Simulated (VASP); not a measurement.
# C₃NH: constrained molecular dynamics against held coordinates

C₃NH, molecule in box, 5 atoms in the cell. PBE, constrained or biased molecular dynamics; PAW potentials C, N, H (PBE set).

| Held coordinates | MD steps done | Energy drift (meV/atom/ps) | Spread of the total energy (meV/atom) | Largest error of a constraint | Time (s) |
|---|---|---|---|---|---|
| R 1 2 | 40 | -4.71 | 0.12 | 0.00000500 | 118 |
| R 1 5 | 40 | -3.23 | 0.17 | 0.00000490 | 106 |
| M 1 2 5 | 40 | -5.36 | 0.25 | 0.00000490 | 93 |
| P 1 2 1 5 | 40 | -9.01 | 0.23 | 0.00000500 | 121 |
| W 1 2 1.44 9 14 | 40 | -5.70 | 0.17 | 0.00000500 | 124 |
| cX 1 | 40 | -16.82 | 0.28 | 0.00000480 | 122 |
| X 2 | 40 | -16.72 | 0.68 | 0.00000500 | 102 |
| difference of two bonds | 40 | -7.44 | 0.24 | 0.00000480 | 96 |
| norm of two bonds | 40 | -12.52 | 0.34 | 0.00000500 | 91 |
| coordination number | 40 | -5.24 | 0.21 | 0.00000490 | 100 |
| stop when a bond passes a limit | 20 | -19.00 | 0.35 | – | 49 |

Limits: the run is only 0.04 ps long, so its averages are rough.

## Input of the first row

INCAR:
```
ALGO     = Normal         # electronic algorithm
EDIFF    = 1E-5           # SCF threshold, eV
ENCUT    = 400            # plane-wave cutoff, eV
IBRION   = 0              # ionic algorithm
ISIF     = 2              # what is computed and relaxed
ISMEAR   = 0              # smearing method
ISYM     = 0            
LBLUEOUT = True         
LCHARG   = False          # write CHGCAR
LREAL    = False          # projectors in reciprocal space
LWAVE    = False          # write WAVECAR
MDALGO   = 2            
NELMIN   = 4            
NSW      = 40             # ionic steps
POTIM    = 1.0            # step
PREC     = Normal         # precision mode
RANDOM_SEED= 855280 0 0   
SIGMA    = 0.02           # smearing width, eV
SMASS    = 0            
TEBEG    = 300           
```

KPOINTS:
```
k-points
0
Gamma
  1 1 1
```

ICONST:
```
R 1 2 0
R 1 5 7
A 2 1 5 7
M 1 2 5 7
P 1 2 1 5 7
W 1 2 1.44 9 14 7
cX 1 7
X 2 7
```

POSCAR:
```
HC3N
1.0
    9.5000000000      0.0000000000      0.0000000000
    0.0000000000     11.0000000000      0.0000000000
    0.0000000000      0.0000000000      9.5000000000
C N H
3 1 1
Direct
    0.4838894700      0.6191318200      0.5171000000
    0.4983631600      0.5114863600      0.5016578900
    0.5149736800      0.3888045400      0.4840684200
    0.5290368400      0.2853681800      0.4692684200
    0.4709631600      0.7146318200      0.5307315800
```

Commands:
```
cat potpaw_PBE.64/C/POTCAR potpaw_PBE.64/N/POTCAR potpaw_PBE.64/H/POTCAR > POTCAR
mpirun -np 1 vasp_gam > vasp.out
```

INCAR of the last row against that of the first:
```
- LBLUEOUT = True
- NSW = 40
- RANDOM_SEED = 855280 0 0
+ NSW = 60
+ RANDOM_SEED = 447368 0 0
+ VALUE_MAX = 1.249
+ VALUE_MIN = 0.601
```

VASP 6.6.1 took 118 s on 1 core (Intel Xeon 6975P-C (Granite Rapids)), a shared host.
